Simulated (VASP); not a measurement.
VASP ran on this input.

### INCAR
```
SYSTEM = V
PREC = Accurate
ENCUT = 400
EDIFF = 1E-6
NELM = 25
ALGO = VeryFast
LREAL = .FALSE.
LASPH = .TRUE.
ISMEAR = 1
SIGMA = 0.1
GGA = PE
LMAXMIX = 4
LWAVE = .FALSE.
LCHARG = .FALSE.
ISIF = 2
HFSCREEN = 0.2
AEXX = 0.25
LHFCALC = .TRUE.
PRECFOCK = Fast
ISYM = 3
```

POSCAR:
```
V
1
   -1.5150000000     1.5150000000     1.5150000000
    1.5150000000    -1.5150000000     1.5150000000
    1.5150000000     1.5150000000    -1.5150000000
V
1
Direct
  0.0000000000   0.0000000000   0.0000000000
```

### KPOINTS
```
Automatic mesh
0
Gamma
2 2 2
0 0 0
```

POTCAR, in this order: V_sv (PBE.64 set). Program: vasp_std.

The resulting files:

standard output:
```
...
RMM:   7    -0.216223798366E+03    0.12602E+01   -0.29101E+00    30   0.120E+01
RMM:   8    -0.216145117503E+03    0.78681E-01   -0.10218E+00    30   0.743E+00
RMM:   9    -0.216139020473E+03    0.60970E-02   -0.80331E-01    84   0.693E+00
RMM:  10    -0.216126199033E+03    0.12821E-01   -0.70404E-01    88   0.492E+00
RMM:  11    -0.216129741619E+03   -0.35426E-02   -0.69715E-01    89   0.466E+00
RMM:  12    -0.216128768374E+03    0.97324E-03   -0.69447E-01    86   0.450E+00    0.171E+01
RMM:  13     0.704692932125E+02    0.28660E+03   -0.63848E+00   120   0.341E+01    0.212E+01
RMM:  14     0.703479062014E+02   -0.12139E+00   -0.27644E+00   112   0.207E+01    0.500E+00
RMM:  15     0.708296252904E+02    0.48172E+00   -0.64489E-01    82   0.560E+00    0.207E+00
RMM:  16     0.708959767113E+02    0.66351E-01   -0.63801E-01    79   0.448E+00    0.116E+00
RMM:  17     0.709031284929E+02    0.71518E-02   -0.63783E-01    88   0.441E+00    0.686E-01
RMM:  18     0.709065861253E+02    0.34576E-02   -0.63989E-01    92   0.432E+00    0.411E-01
RMM:  19     0.709063229629E+02   -0.26316E-03   -0.63902E-01    94   0.434E+00    0.241E-01
RMM:  20     0.709081038949E+02    0.17809E-02   -0.63957E-01    93   0.431E+00    0.149E-01
RMM:  21     0.709074896775E+02   -0.61422E-03   -0.63936E-01    94   0.431E+00    0.858E-02
RMM:  22     0.709084222009E+02    0.93252E-03   -0.63917E-01    93   0.428E+00    0.533E-02
RMM:  23     0.709081206213E+02   -0.30158E-03   -0.63919E-01    79   0.429E+00    0.317E-02
RMM:  24     0.709086359502E+02    0.51533E-03   -0.63887E-01    82   0.427E+00    0.185E-02
RMM:  25     0.709084727130E+02   -0.16324E-03   -0.63892E-01    85   0.428E+00

 -----------------------------------------------------------------------------
|                                                                             |
|           W    W    AA    RRRRR   N    N  II  N    N   GGGG   !!!           |
|           W    W   A  A   R    R  NN   N  II  NN   N  G    G  !!!           |
|           W    W  A    A  R    R  N N  N  II  N N  N  G       !!!           |
|           W WW W  AAAAAA  RRRRR   N  N N  II  N  N N  G  GGG   !            |
|           WW  WW  A    A  R   R   N   NN  II  N   NN  G    G                |
|           W    W  A    A  R    R  N    N  II  N    N   GGGG   !!!           |
|                                                                             |
|     The electronic self-consistency was not achieved in the given           |
|     number of steps (NELM). The forces and other quantities evaluated       |
|     might not be reliable so examine the results carefully. If you find     |
|     spurious results, we suggest increasing NELM, if you were close to      |
|     convergence or switching to a different ALGO or adjusting the           |
|     density mixing parameters otherwise.                                    |
|                                                                             |
 -----------------------------------------------------------------------------

 -----------------------------------------------------------------------------
|                                                                             |
|           W    W    AA    RRRRR   N    N  II  N    N   GGGG   !!!           |
|           W    W   A  A   R    R  NN   N  II  NN   N  G    G  !!!           |
|           W    W  A    A  R    R  N N  N  II  N N  N  G       !!!           |
|           W WW W  AAAAAA  RRRRR   N  N N  II  N  N N  G  GGG   !            |
|           WW  WW  A    A  R   R   N   NN  II  N   NN  G    G                |
|           W    W  A    A  R    R  N    N  II  N    N   GGGG   !!!           |
|                                                                             |
|     Your highest band is occupied at some k-points! Unless you are          |
|     performing a calculation for an insulator or semiconductor, without     |
|     unoccupied bands, you have included TOO FEW BANDS!! Please increase     |
|     the parameter NBANDS in file INCAR to ensure that the highest band      |
|     is unoccupied at all k-points. It is always recommended to include      |
|     a few unoccupied bands to accelerate the convergence of                 |
|     molecular-dynamics runs (even for insulators or semiconductors),        |
|     since the presence of unoccupied bands improves wavefunction            |
|     prediction and helps to suppress 'band-crossings'.                      |
|                                                                             |
 -----------------------------------------------------------------------------

   1 F= 0.70908473E+02 E0= 0.70913545E+02  d E =-.152174E-01
```

**OUTCAR**
```
------------------------ aborting loop EDIFF was not reached (unconverged)  ----------------------------
  FORCE on cell =-STRESS in cart. coord.  units (eV):
  Direction    XX          YY          ZZ          XY          YZ          ZX
  --------------------------------------------------------------------------------------
  Total      -83.1621748    -83.1621748    -83.1621748     -0.0000000     -0.0000000     -0.0000000
  in kB    -9579.4049054  -9579.4049054  -9579.4049054     -0.0000000     -0.0000000     -0.0000000
  external PRESSURE =   -9579.4049054 kB  Pullay stress =       0.0000000 kB
  volume of cell :       13.91
      direct lattice vectors                 reciprocal lattice vectors
    -1.515000000  1.515000000  1.515000000     0.000000000  0.330033003  0.330033003
     1.515000000 -1.515000000  1.515000000     0.330033003  0.000000000  0.330033003
     1.515000000  1.515000000 -1.515000000     0.330033003  0.330033003  0.000000000
 POSITION                                       TOTAL-FORCE (eV/Angst)
 -----------------------------------------------------------------------------------
      0.00000      0.00000      0.00000         0.000000      0.000000      0.000000
 -----------------------------------------------------------------------------------
    total drift:                               -0.000005      0.005686      0.015414
  FREE ENERGIE OF THE ION-ELECTRON SYSTEM (eV)
  ---------------------------------------------------
  free  energy   TOTEN  =        70.9084727130 eV

  energy  without entropy=       70.9236900794  energy(sigma->0) =       70.91354517

  exchange ACFDT corr.  =        -0.27370757  see jH, gK, PRB 81, 115126
```
(Selected blocks of OUTCAR.)

Question: Read input and log: which fault does this run have?
A. LEPSILON was set for a metal
B. EDIFF is too loose for the force threshold
C. POTIM is too large for the ionic optimiser
D. a hybrid functional was run with ALGO = VeryFast

Answer: D, a hybrid functional was run with ALGO = VeryFast. Convergence was not reached. Against the sound run, the energy per atom (σ→0) goes up by 82.826 eV/atom; the pressure decreases by 918.78 GPa.

To mend it, set ALGO = Normal.

The mended run (HSE06 screened hybrid, plane waves, VASP's PBE PAW potentials (set 64)) converges, and its OSZICAR ends with
```
   1 F= -.11919020E+02 E0= -.11912797E+02  d E =-.186679E-01
```

The compound is V in the bcc structure. The cell was not relaxed at this level. The run is not spin-polarised, so no magnetic state was tried. The warning about the highest band comes from the unconverged state: the mended run has the same number of bands, leaves the highest one empty and gives no such warning. The 2×2×2 k-mesh is too coarse for a metal, so the mended energy shows only that the run converges and isn't a converged value for bcc V.
